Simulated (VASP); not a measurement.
Level of theory: optB88-vdW, VASP's PBE PAW potentials (set 64) (plane waves; VASP).

A VASP calculation is set up with these files.

**POSCAR**
```
MnAs
1
    1.8291337948    -3.1681521923     0.0000000000
    1.8291337948     3.1681521923    -0.0000000000
    0.0000000000    -0.0000000000     5.4944431018
Mn As
2 2
Direct
  1.0000000000   0.0000000000   0.5000000000
  1.0000000000   0.0000000000   0.0000000000
  0.3333330000   0.6666670000   0.2500000000
  0.6666670000   0.3333330000   0.7500000000
```

KPOINTS:
```
Automatic mesh
0
G
9 9 5
```

INCAR:
```
SYSTEM = MnAs
PREC = Accurate
ENCUT = 520
EDIFF = 1E-6
NELM = 100
ALGO = Normal
LREAL = .FALSE.
LASPH = .TRUE.
ISMEAR = 1
SIGMA = 0.1
GGA = BO
PARAM1 = 0.1833333333
PARAM2 = 0.22
LUSE_VDW = .TRUE.
AGGAC = 0.0
LMAXMIX = 4
ISPIN = 2
MAGMOM = 2.8 2.8 -0.1 -0.1
LORBIT = 10
LWAVE = .FALSE.
LCHARG = .FALSE.
IBRION = 2
ISIF = 3
NSW = 60
EDIFFG = -0.02
```

POTCAR, in this order: Mn_pv As (PBE.64 set). Program: vasp_std.

The resulting files:

OUTCAR:
```
 ion  position               nearest neighbor table
   1  0.000  0.000  0.500-   3 2.52   4 2.52   4 2.52   3 2.52   4 2.52   3 2.52   2 2.75   2 2.75
  LATTYP: Found a hexagonal cell.
 ALAT       =     3.6582671790
 C/A-ratio  =     1.5019250462
 Subroutine PRICEL returns:
 Original cell was already a primitive cell.
 Subroutine GETGRP returns: Found 24 space group operations
The static configuration has the point symmetry D_3d.
 The point group associated with its full space group is D_6h.
The dynamic configuration has the point symmetry D_3d.
The overall configuration has the point symmetry D_3d.
 Subroutine INISYM returns: Found 24 space group operations
 Subroutine IBZKPT returns following result:
 Found     36 irreducible k-points:

 Following reciprocal coordinates:
            Coordinates               Weight
  0.000000  0.000000  0.000000      1.000000
  0.111111 -0.000000  0.000000      6.000000
  0.222222  0.000000  0.000000      6.000000
  0.333333  0.000000  0.000000      6.000000
  0.444444  0.000000  0.000000      6.000000
  0.111111  0.111111  0.000000      6.000000
  0.222222  0.111111  0.000000     12.000000
  0.333333  0.111111  0.000000     12.000000
  0.444444  0.111111  0.000000      6.000000
  0.222222  0.222222  0.000000      6.000000
  0.333333  0.222222  0.000000     12.000000
  0.333333  0.333333  0.000000      2.000000
  0.000000  0.000000  0.200000      2.000000
  0.111111 -0.000000  0.200000     12.000000
  0.222222  0.000000  0.200000     12.000000
  0.333333  0.000000  0.200000     12.000000
  0.444444  0.000000  0.200000     12.000000
  0.111111  0.111111  0.200000     12.000000
  0.222222  0.111111  0.200000     24.000000
  0.333333  0.111111  0.200000     24.000000
  0.444444  0.111111  0.200000     12.000000
  0.222222  0.222222  0.200000     12.000000
...
```

File OSZICAR:
```
       N       E                     dE             d eps       ncg     rms          rms(c)
DAV:   1     0.358073785898E+03    0.35807E+03   -0.19668E+04  3704   0.155E+03
DAV:   2     0.356268419826E+00   -0.35772E+03   -0.34567E+03  3647   0.437E+02
DAV:   3    -0.200661804227E+02   -0.20422E+02   -0.19789E+02  4217   0.110E+02
DAV:   4    -0.205307509652E+02   -0.46457E+00   -0.46256E+00  3944   0.158E+01
DAV:   5    -0.205366507830E+02   -0.58998E-02   -0.58973E-02  4115   0.209E+00    0.168E+01
DAV:   6    -0.219424963301E+02   -0.14058E+01   -0.38136E+01  3756   0.629E+01    0.207E+01
DAV:   7    -0.181003693649E+02    0.38421E+01   -0.16045E+01  3679   0.446E+01    0.493E+00
DAV:   8    -0.181894967998E+02   -0.89127E-01   -0.98579E-01  3701   0.532E+00    0.304E+00
DAV:   9    -0.181881892089E+02    0.13076E-02   -0.13320E-01  3839   0.320E+00    0.117E+00
DAV:  10    -0.181899616447E+02   -0.17724E-02   -0.21275E-02  3793   0.867E-01    0.668E-01
DAV:  11    -0.181912037318E+02   -0.12421E-02   -0.50278E-03  4040   0.625E-01    0.204E-01
DAV:  12    -0.181912277683E+02   -0.24037E-04   -0.68835E-04  3984   0.210E-01    0.665E-02
DAV:  13    -0.181912157693E+02    0.11999E-04   -0.75579E-05  3835   0.594E-02    0.470E-02
DAV:  14    -0.181912253521E+02   -0.95828E-05   -0.27771E-05  4115   0.442E-02    0.134E-02
DAV:  15    -0.181912257019E+02   -0.34980E-06   -0.52837E-06  3389   0.170E-02
   1 F= -.18191226E+02 E0= -.18191304E+02  d E =-.181912E+02  mag=     5.5578
```

### OUTCAR
```
------------------------ aborting loop because EDIFF is reached ----------------------------------------
  FORCE on cell =-STRESS in cart. coord.  units (eV):
  Direction    XX          YY          ZZ          XY          YZ          ZX
  --------------------------------------------------------------------------------------
  Total       -0.0604687     -0.0604687     -0.0367626      0.0000000      0.0000000     -0.0000000
  in kB       -1.5213740     -1.5213736     -0.9249361      0.0000000      0.0000000     -0.0000000
  external PRESSURE =      -1.3225612 kB  Pullay stress =       0.0000000 kB
  volume of cell :       63.68
      direct lattice vectors                 reciprocal lattice vectors
     1.829133795 -3.168152192  0.000000000     0.273353432 -0.157820701  0.000000000
     1.829133795  3.168152192  0.000000000     0.273353432  0.157820701  0.000000000
     0.000000000  0.000000000  5.494443102     0.000000000  0.000000000  0.182002067
 POSITION                                       TOTAL-FORCE (eV/Angst)
 -----------------------------------------------------------------------------------
      0.00000      0.00000      2.74722        -0.000000     -0.000000     -0.000000
      0.00000      0.00000      0.00000        -0.000000     -0.000000     -0.000000
      1.82913      1.05605      1.37361         0.000000      0.000000      0.000000
      1.82913     -1.05605      4.12083         0.000000      0.000000      0.000000
 -----------------------------------------------------------------------------------
    total drift:                                0.000000      0.000000      0.000000
  FREE ENERGIE OF THE ION-ELECTRON SYSTEM (eV)
  ---------------------------------------------------
  free  energy   TOTEN  =       -18.1912257019 eV

  energy  without entropy=      -18.1914611255  energy(sigma->0) =      -18.19130418

 total charge

# of ion       s       p       d       tot
------------------------------------------
    1        0.293   6.266   5.153  11.712
    2        0.293   6.266   5.153  11.712
    3        1.227   1.551   0.060   2.838
    4        1.227   1.551   0.060   2.838
--------------------------------------------------
tot          3.041  15.632  10.427  29.101

 magnetization (x)

# of ion       s       p       d       tot
------------------------------------------
    1        0.030   0.022   2.774   2.826
    2        0.030   0.022   2.774   2.826
    3        0.002  -0.114   0.007  -0.105
    4        0.002  -0.114   0.007  -0.105
--------------------------------------------------
tot          0.064  -0.184   5.562   5.443

 reached required accuracy - stopping structural energy minimisation
```
(Selected blocks of OUTCAR.)

The compound is MnAs in the NiAs type structure. It was relaxed first, which changed the volume by -7 %. The start is the result of an earlier pass.
